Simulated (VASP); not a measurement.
All values below come from TPSS meta-GGA, VASP's PBE PAW potentials (set 64) (plane waves; VASP).

VASP input:

File POSCAR:
```
ZrS2
1
    1.8404047575    -3.1876745690    -0.0000000000
    1.8404047575     3.1876745690    -0.0000000000
   -0.0000000000    -0.0000000000     7.0236431669
Zr S
1 2
Direct
  0.0000000000   1.0000000000   1.0000000000
  0.3333330000   0.6666670000   0.2059768425
  0.6666670000   0.3333330000   0.7940231575
```

### INCAR
```
# general
SYSTEM  = ZrS2
PREC    = Accurate
ENCUT   = 520   # plane-wave cut-off (eV)
LREAL   = F   # projection in real space or not
LASPH   = T   # aspherical one-centre terms

# electronic loop
EDIFF   = 1E-6   # SCF stop (eV)
NELM    = 100
ALGO    = Normal   # blocked Davidson
LMAXMIX = 4
LMIXTAU = T

# smearing
ISMEAR  = 0   # Gaussian
SIGMA   = 0.05   # width (eV)

# functional
METAGGA = TPSS

# ions
IBRION  = 2   # conjugate gradients
NSW     = 60
ISIF    = 3   # ions, shape and volume
EDIFFG  = -0.02   # ionic stop

# output
LWAVE   = F
LCHARG  = F
```

File KPOINTS:
```
Automatic mesh
0
gamma
6 6 3
0 0 0
```

POTCAR, in this order: Zr_sv S (PBE.64 set). Program: vasp_std.

Output

File OUTCAR:
```
 ion  position               nearest neighbor table
   1  0.000  0.000  0.000-   2 2.57   3 2.57   3 2.57   2 2.57   3 2.57   2 2.57
   2  0.333  0.667  0.206-   1 2.57   1 2.57   1 2.57
   3  0.667  0.333  0.794-   1 2.57   1 2.57   1 2.57
  LATTYP: Found a hexagonal cell.
 ALAT       =     3.6808095345
 C/A-ratio  =     1.9081789213
 Subroutine PRICEL returns:
 Original cell was already a primitive cell.
 Subroutine GETGRP returns: Found 12 space group operations
The static configuration has the point symmetry D_3d.
The dynamic configuration has the point symmetry D_3d.
 Subroutine INISYM returns: Found 12 space group operations
 Subroutine IBZKPT returns following result:
 Found     17 irreducible k-points:

 Following reciprocal coordinates:
            Coordinates               Weight
  0.000000  0.000000  0.000000      1.000000
  0.166667 -0.000000  0.000000      6.000000
  0.333333 -0.000000  0.000000      6.000000
  0.500000  0.000000  0.000000      3.000000
  0.166667  0.166667  0.000000      6.000000
  0.333333  0.166667  0.000000     12.000000
  0.333333  0.333333  0.000000      2.000000
...
```

File OSZICAR:
```
       N       E                     dE             d eps       ncg     rms          rms(c)
DAV:   1     0.225391911148E+03    0.22539E+03   -0.14356E+04   544   0.197E+03
DAV:   2     0.250590980237E+02   -0.20033E+03   -0.19729E+03   696   0.332E+02
DAV:   3     0.779800661084E+01   -0.17261E+02   -0.16942E+02   824   0.116E+02
DAV:   4     0.724140220946E+01   -0.55660E+00   -0.55652E+00   920   0.175E+01
DAV:   5     0.723818305767E+01   -0.32192E-02   -0.32191E-02   816   0.117E+00    0.329E+01
DAV:   6    -0.430776685866E+02   -0.50316E+02   -0.17217E+02   544   0.159E+02    0.697E+00
DAV:   7    -0.403385228938E+02    0.27391E+01   -0.92454E+00   672   0.345E+01    0.562E+00
DAV:   8    -0.399146403231E+02    0.42388E+00   -0.79924E-01   696   0.943E+00    0.388E+00
DAV:   9    -0.405089604305E+02   -0.59432E+00   -0.85417E-01   680   0.992E+00    0.159E+00
DAV:  10    -0.405056727491E+02    0.32877E-02   -0.71273E-02   760   0.223E+00    0.822E-01
DAV:  11    -0.405064376733E+02   -0.76492E-03   -0.26060E-02   712   0.159E+00    0.359E-01
DAV:  12    -0.405319684305E+02   -0.25531E-01   -0.13619E-02   672   0.117E+00    0.225E-01
DAV:  13    -0.405284831274E+02    0.34853E-02   -0.14229E-03   728   0.355E-01    0.131E-01
DAV:  14    -0.405319368973E+02   -0.34538E-02   -0.31791E-03   712   0.511E-01    0.103E-01
DAV:  15    -0.405322928899E+02   -0.35599E-03   -0.42273E-04   688   0.186E-01    0.413E-02
DAV:  16    -0.405323151633E+02   -0.22273E-04   -0.30093E-05   912   0.406E-02    0.291E-02
DAV:  17    -0.405323053854E+02    0.97778E-05   -0.18832E-05   720   0.433E-02    0.241E-02
DAV:  18    -0.405323340138E+02   -0.28628E-04   -0.41137E-05   552   0.576E-02    0.458E-03
DAV:  19    -0.405323346365E+02   -0.62273E-06   -0.27641E-06   752   0.156E-02
   1 F= -.40532335E+02 E0= -.40532335E+02  d E =-.405323E+02
       N       E                     dE             d eps       ncg     rms          rms(c)
DAV:   1    -0.405389089744E+02   -0.65750E-02   -0.27855E-01   640   0.486E+00    0.903E-01
DAV:   2    -0.405330662620E+02    0.58427E-02   -0.21248E-02   672   0.140E+00    0.314E-01
DAV:   3    -0.405319444325E+02    0.11218E-02   -0.85436E-03   808   0.554E-01    0.115E-01
DAV:   4    -0.405320298313E+02   -0.85399E-04   -0.59177E-04   768   0.195E-01    0.693E-02
DAV:   5    -0.405320806722E+02   -0.50841E-04   -0.77746E-04   792   0.208E-01    0.524E-02
DAV:   6    -0.405322118029E+02   -0.13113E-03   -0.91695E-05   664   0.847E-02    0.179E-02
DAV:   7    -0.405322335555E+02   -0.21753E-04   -0.31363E-05   600   0.492E-02    0.755E-03
DAV:   8    -0.405322343278E+02   -0.77225E-06   -0.50094E-06   616   0.228E-02
   2 F= -.40532234E+02 E0= -.40532234E+02  d E =0.100309E-03
       N       E                     dE             d eps       ncg     rms          rms(c)
DAV:   1    -0.405346260855E+02   -0.23925E-02   -0.78303E-02   640   0.257E+00    0.483E-01
DAV:   2    -0.405329288674E+02    0.16972E-02   -0.58040E-03   672   0.738E-01    0.167E-01
DAV:   3    -0.405326151480E+02    0.31372E-03   -0.24549E-03   792   0.295E-01    0.622E-02
DAV:   4    -0.405326533105E+02   -0.38162E-04   -0.16218E-04   760   0.101E-01    0.372E-02
DAV:   5    -0.405326706769E+02   -0.17366E-04   -0.21003E-04   744   0.108E-01    0.274E-02
DAV:   6    -0.405327143377E+02   -0.43661E-04   -0.26018E-05   680   0.443E-02    0.903E-03
DAV:   7    -0.405327209807E+02   -0.66430E-05   -0.83602E-06   608   0.252E-02    0.390E-03
DAV:   8    -0.405327222674E+02   -0.12867E-05   -0.14942E-06   480   0.122E-02    0.196E-03
DAV:   9    -0.405327223245E+02   -0.57133E-07   -0.28906E-07   320   0.590E-03
   3 F= -.40532722E+02 E0= -.40532722E+02  d E =-.387688E-03
```

File OUTCAR:
```
------------------------ aborting loop because EDIFF is reached ----------------------------------------
  FORCE on cell =-STRESS in cart. coord.  units (eV):
  Direction    XX          YY          ZZ          XY          YZ          ZX
  --------------------------------------------------------------------------------------
  Total       -0.0295022     -0.0295022      0.0512253      0.0000000     -0.0000000      0.0000000
  in kB       -0.5714255     -0.5714255      0.9921784      0.0000000     -0.0000000      0.0000000
  external PRESSURE =      -0.0502242 kB  Pullay stress =       0.0000000 kB
  volume of cell :       82.72
      direct lattice vectors                 reciprocal lattice vectors
     1.842298455 -3.190954549  0.000000000     0.271400108 -0.156692924 -0.000000000
     1.842298455  3.190954549 -0.000000000     0.271400108  0.156692924 -0.000000000
     0.000000000 -0.000000000  7.035500651     0.000000000  0.000000000  0.142136296
 POSITION                                       TOTAL-FORCE (eV/Angst)
 -----------------------------------------------------------------------------------
      0.00000     -0.00000      7.03550        -0.000000      0.000000      0.000000
      1.84230      1.06365      1.45026         0.000000      0.000000     -0.011102
      1.84230     -1.06365      5.58524         0.000000     -0.000000      0.011102
 -----------------------------------------------------------------------------------
    total drift:                               -0.000000     -0.000000      0.000000
  FREE ENERGIE OF THE ION-ELECTRON SYSTEM (eV)
  ---------------------------------------------------
  free  energy   TOTEN  =       -40.5327223245 eV

  energy  without entropy=      -40.5327223245  energy(sigma->0) =      -40.53272232

 reached required accuracy - stopping structural energy minimisation
```
(Selected blocks of OUTCAR.)

**CONTCAR**
```
ZrS2
   1.00000000000000
     1.8422984549910928   -3.1909545493382501    0.0000000000000000
     1.8422984549910928    3.1909545493382501   -0.0000000000000000
     0.0000000000000000   -0.0000000000000000    7.0355006514806240
  Zr              S
     1     2
Direct
     0.0000000000000000    0.0000000000000000    1.0000000000000000
     0.3333330000000032    0.6666669999999968    0.2061344769536076
     0.6666669999999968    0.3333330000000032    0.7938655230463924
```

**OUTCAR**
```
 val. band max:        2.4932781052   @ k =   0.0000   0.0000   0.0000

 cond. band min:       3.7334665831   @ k =   0.5000   0.0000   0.3333


 Fermi energy:         2.7658559145

 k-point     1 :       0.0000    0.0000    0.0000
  band No.  band energies     occupation
      1     -47.0378      2.00000
      2     -24.8300      2.00000
      3     -24.6788      2.00000
      4     -24.6788      2.00000
      5     -10.1067      2.00000
      6      -8.9358      2.00000
      7      -1.3025      2.00000
      8      -0.0945      2.00000
      9      -0.0945      2.00000
     10       1.9958      2.00000
     11       2.4933      2.00000
     12       2.4933      2.00000
     13       4.2751      0.00000
     14       4.2751      0.00000
     15       5.1345      0.00000
     16       7.8406      0.00000

 k-point     2 :       0.1667   -0.0000    0.0000
  band No.  band energies     occupation
      1     -47.0334      2.00000
      2     -24.8163      2.00000
      3     -24.7415      2.00000
      4     -24.6922      2.00000
      5      -9.8433      2.00000
      6      -8.9751      2.00000
      7      -0.9707      2.00000
      8      -0.4587      2.00000
      9       0.0527      2.00000
     10       1.1158      2.00000
     11       1.9335      2.00000
     12       2.2721      2.00000
     13       4.2971      0.00000
     14       4.9859      0.00000
     15       5.4651      0.00000
     16       7.2555      0.00000

 k-point     3 :       0.3333   -0.0000    0.0000
  band No.  band energies     occupation
      1     -47.0246      2.00000
      2     -24.8653      2.00000
      3     -24.7876      2.00000
      4     -24.7190      2.00000
      5      -9.3395      2.00000
      6      -8.9762      2.00000
      7      -1.0845      2.00000
      8      -0.4211      2.00000
      9       0.0699      2.00000
     10       0.1871      2.00000
     11       1.5230      2.00000
     12       1.7472      2.00000
     13       3.9564      0.00000
...
```

Without a dispersion term in the relaxation, distances and binding between the weakly bound layers, chains or molecules are unreliable, and so is what depends on them.

The compound is ZrS2 in the 1T layered structure. This run relaxes it. Symmetry was kept, so distortions that lower it aren't found. The start is the result of an earlier pass.
